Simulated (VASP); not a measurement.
All values below come from LDA (Ceperley-Alder, Perdew-Zunger), VASP's LDA PAW potentials (set 64) (plane waves; VASP).

The input files of a VASP run:

File KPOINTS:
```
Automatic mesh
0
Gamma
 6 6 6
```

**POSCAR**
```
PbO
1
    3.9116350134     0.0000000000     0.0000000000
    0.0000000000     3.9116350134    -0.0000000000
    0.0000000000    -0.0000000000     4.1041078718
Pb O
2 2
Direct
  0.5000000000   0.0000000000   0.7188820584
  0.0000000000   0.5000000000   0.2811179416
  0.5000000000   0.5000000000   0.0000000000
  0.0000000000   0.0000000000   0.0000000000
```

**INCAR**
```
ALGO  =  Normal
EDIFF  =  1E-6
EDIFFG  =  -0.02
ENCUT  =  620
IBRION  =  2
ISIF  =  3
ISMEAR  =  0
LASPH  =  .TRUE.
LCHARG  =  .FALSE.
LMAXMIX  =  4
LREAL  =  .FALSE.
LWAVE  =  .FALSE.
NELM  =  100
NSW  =  40
PREC  =  Accurate
PSTRESS  =  100
SIGMA  =  0.05
SYSTEM  =  PbO
```

POTCAR, in this order: Pb_d O (LDA.64 set). Program: vasp_std.

The run wrote:

File OSZICAR:
```
       N       E                     dE             d eps       ncg     rms          rms(c)
DAV:   1     0.483458101329E+03    0.48346E+03   -0.22817E+04  1920   0.242E+03
DAV:   2     0.303535590474E+02   -0.45310E+03   -0.44418E+03  2056   0.554E+02
DAV:   3    -0.262864312649E+02   -0.56640E+02   -0.55599E+02  2568   0.208E+02
DAV:   4    -0.279783672795E+02   -0.16919E+01   -0.16909E+01  2088   0.389E+01
DAV:   5    -0.280385571936E+02   -0.60190E-01   -0.60187E-01  2696   0.714E+00    0.115E+01
DAV:   6    -0.242605668527E+02    0.37780E+01   -0.26283E+01  3024   0.467E+01    0.464E+00
DAV:   7    -0.241266920143E+02    0.13387E+00   -0.24754E+00  2488   0.128E+01    0.227E+00
DAV:   8    -0.241000210707E+02    0.26671E-01   -0.63819E-01  2552   0.597E+00    0.108E+00
DAV:   9    -0.240740018029E+02    0.26019E-01   -0.13971E-01  3080   0.357E+00    0.145E-01
DAV:  10    -0.240751521498E+02   -0.11503E-02   -0.11019E-02  2280   0.773E-01    0.453E-02
DAV:  11    -0.240751127277E+02    0.39422E-04   -0.69968E-04  3400   0.243E-01    0.247E-02
DAV:  12    -0.240751161101E+02   -0.33824E-05   -0.49194E-05  2144   0.513E-02    0.268E-02
DAV:  13    -0.240751254129E+02   -0.93029E-05   -0.23856E-04  2904   0.164E-01    0.318E-02
DAV:  14    -0.240751089194E+02    0.16494E-04   -0.78999E-05  2880   0.882E-02    0.619E-03
DAV:  15    -0.240751089753E+02   -0.55831E-07   -0.43650E-06  1880   0.162E-02
   1 F= -.20155662E+02 E0= -.20155662E+02  d E =-.201557E+02
```

### OUTCAR
```
------------------------ aborting loop because EDIFF is reached ----------------------------------------
  FORCE on cell =-STRESS in cart. coord.  units (eV):
  Direction    XX          YY          ZZ          XY          YZ          ZX
  --------------------------------------------------------------------------------------
  Total        3.9603386      3.9603386      3.9317811      0.0000000      0.0000000      0.0000000
  in kB      101.0432907    101.0432907    100.3146803      0.0000000      0.0000000      0.0000000
  external PRESSURE =       0.8004206 kB  Pullay stress =     100.0000000 kB
  volume of cell :       62.80
      direct lattice vectors                 reciprocal lattice vectors
     3.911635013  0.000000000  0.000000000     0.255647574  0.000000000  0.000000000
     0.000000000  3.911635013  0.000000000     0.000000000  0.255647574  0.000000000
     0.000000000  0.000000000  4.104107872     0.000000000  0.000000000  0.243658313
 POSITION                                       TOTAL-FORCE (eV/Angst)
 -----------------------------------------------------------------------------------
      1.95582      0.00000      2.95037        -0.000000     -0.000000     -0.004870
      0.00000      1.95582      1.15374        -0.000000      0.000000      0.004870
      1.95582      1.95582      0.00000         0.000000     -0.000000      0.000000
      0.00000      0.00000      0.00000        -0.000000      0.000000      0.000000
 -----------------------------------------------------------------------------------
    total drift:                                0.000000     -0.000000     -0.000000
  FREE ENERGIE OF THE ION-ELECTRON SYSTEM (eV)
  ---------------------------------------------------
  free  energy   TOTEN  =       -24.0751089753 eV

  energy  without entropy=      -24.0751089753  energy(sigma->0) =      -24.07510898
  enthalpy is  TOTEN    =       -20.1556616287 eV   P V=        3.9194473466

 reached required accuracy - stopping structural energy minimisation
```
(Selected blocks of OUTCAR.)

The compound is PbO in the litharge structure. It was relaxed first under an external pressure of 10 GPa.
